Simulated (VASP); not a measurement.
VASP runs on Li (bcc) share one base input (PBE GGA, plane waves, VASP's PBE PAW potentials (set 64)) and change the settings named in each case.

**INCAR**
```
# general
SYSTEM  =  Li
PREC    =  Accurate
ENCUT   =  520
LREAL   =  .False.
LASPH   =  .True.

# electronic loop
EDIFF   =  1E-6
NELM    =  100
ALGO    =  Normal

# smearing
ISMEAR  =  1
SIGMA   =  0.1

# functional
GGA     =  PE

# ions
ISIF    =  2

# output
LWAVE   =  .False.
LCHARG  =  .False.
```

### KPOINTS
```
Automatic mesh
0
Gamma
13 13 13
0 0 0
```

File POSCAR:
```
Li
1
   -1.7450000000     1.7450000000     1.7450000000
    1.7450000000    -1.7450000000     1.7450000000
    1.7450000000     1.7450000000    -1.7450000000
Li
1
Direct
  0.0000000000   0.0000000000   0.0000000000
```

POTCAR, in this order: Li_sv (PBE.64 set). Program: vasp_std.

```csv
change,E(σ→0) (eV/atom),pressure (GPa)
base run,-1.9037,-0.70
IVDW = 13,-1.9223,?
"GGA removed, LMIXTAU = .TRUE., METAGGA = R2SCAN",-2.3826,-0.43
GGA = AM,-1.9111,-0.46
GGA = PS,-1.9649,-0.72
GGA = RE,-1.8095,-0.16
```

Some entries are withheld; supply them.

- IVDW = 13, pressure (GPa): -0.84

Energies of different potentials or functionals have different zeros.

Left out are runs that ran out of time, are held back, or changed the cell or the kind of run, fixed moments of cells without a moment, rows past the twelfth, gaps on odd meshes, pressures of charged cells and columns that move by less than the noise.

The compound is Li in the bcc structure. The cell was not relaxed at this level.
